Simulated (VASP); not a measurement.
Computed with PBE GGA, VASP's PBE PAW potentials (set 64) (plane waves; VASP 6.6.1).

A VASP calculation is set up with these files.

File KPOINTS:
```
Automatic mesh
0
Gamma
11 11 11
0 0 0
```

**INCAR**
```
GGA = PE
LASPH = .TRUE.   ! aspherical one-centre terms
SYSTEM = NbN
LCHARG = .FALSE.
ISIF = 2   ! forces and stress, cell fixed
ISMEAR = 1
NELM = 100
LWAVE = .FALSE.
LREAL = .FALSE.   ! projection in real space or not
EDIFF = 1E-6   ! SCF stop (eV)
MAGMOM = 2*1.0
ALGO = Normal   ! blocked Davidson
PREC = Accurate
ISPIN = 2
SIGMA = 0.1   ! width (eV)
ENCUT = 520   ! plane-wave cut-off (eV)
LMAXMIX = 4
```

POSCAR:
```
NbN
1
    0.0000000000     2.1950000000     2.1950000000
    2.1950000000     0.0000000000     2.1950000000
    2.1950000000     2.1950000000     0.0000000000
Nb N
1 1
Direct
  0.0000000000   0.0000000000   0.0000000000
  0.5000000000   0.5000000000   0.5000000000
```

POTCAR, in this order: Nb_sv N (PBE.64 set). Program: vasp_std.

The moments were started parallel, and other spin orders were not tried in this run.

Predict the energy per atom (σ→0), cell moment, pressure, band gap (on the k-mesh).

```yaml
energy per atom (σ→0): -10.260 eV/atom
cell_moment: 0.00 μB
band gap (on the k-mesh): none (metal, semimetal or under 0.01 eV)
pressure: 6.31 GPa
```

File OSZICAR:
```
...
DAV:   8    -0.205197230172E+02    0.16877E-01   -0.13718E-01  4652   0.401E+00    0.132E+00
DAV:   9    -0.205208791902E+02   -0.11562E-02   -0.94405E-03  4422   0.103E+00    0.509E-01
DAV:  10    -0.205207585685E+02    0.12062E-03   -0.33256E-03  4232   0.610E-01    0.280E-01
DAV:  11    -0.205208449506E+02   -0.86382E-04   -0.73199E-04  3794   0.350E-01    0.410E-02
DAV:  12    -0.205208545954E+02   -0.96448E-05   -0.80109E-05  4928   0.946E-02    0.247E-02
DAV:  13    -0.205208533925E+02    0.12030E-05   -0.29792E-06  3410   0.170E-02    0.916E-03
DAV:  14    -0.205208537472E+02   -0.35471E-06   -0.37574E-07  2024   0.888E-03
   1 F= -.20520854E+02 E0= -.20520708E+02  d E =-.438472E-03  mag=    -0.0000
```

The compound is NbN in the rock salt structure, the cubic δ form, which competes with hexagonal ones. The cell was not relaxed at this level.
